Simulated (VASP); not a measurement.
OSZICAR of a VASP run on NaI (rock salt):

### OSZICAR
```
       N       E                     dE             d eps       ncg     rms          rms(c)
DAV:   1     0.819755593762E+02    0.81976E+02   -0.71937E+03   778   0.126E+03
DAV:   2     0.276250567069E+00   -0.81699E+02   -0.77005E+02   836   0.270E+02
DAV:   3    -0.463622822973E+01   -0.49125E+01   -0.48727E+01   975   0.650E+01
DAV:   4    -0.472914647266E+01   -0.92918E-01   -0.92868E-01   917   0.879E+00
DAV:   5    -0.473171405258E+01   -0.25676E-02   -0.25675E-02   931   0.153E+00    0.343E+00
DAV:   6    -0.466126169906E+01    0.70452E-01   -0.62938E-02   940   0.219E+00    0.231E+00
DAV:   7    -0.463914110049E+01    0.22121E-01   -0.61346E-02   872   0.218E+00    0.646E-01
DAV:   8    -0.463844477826E+01    0.69632E-03   -0.33839E-03   869   0.574E-01    0.581E-02
DAV:   9    -0.463844350841E+01    0.12699E-05   -0.10232E-04   959   0.165E-01    0.350E-02
DAV:  10    -0.463844403954E+01   -0.53113E-06   -0.63043E-06   916   0.355E-02
   1 F= 0.25500558E+01 E0= 0.25500558E+01  d E =0.255006E+01
```

Task: Which electronic solver shows in the log?

Result: It is blocked Davidson (ALGO = Normal, or the opening steps of other solvers). The INCAR had ALGO = Normal.

Task: Can the final energy be trusted as converged?

Result: The calculation finished and met its thresholds. It stopped with EDIFF = 1E-6, NELM = 100, NSW = 40 and EDIFFG = -0.02 after 1 ionic step (LDA (Ceperley-Alder, Perdew-Zunger), plane waves, VASP's LDA PAW potentials (set 64)).

The compound is NaI in the rock salt structure. This run is itself a relaxation under an external pressure of 30 GPa (PSTRESS = 300), continued from an earlier one. The F on the last line therefore includes the pressure–volume term: it is an enthalpy, which is why it differs from the energy of the last electronic step.
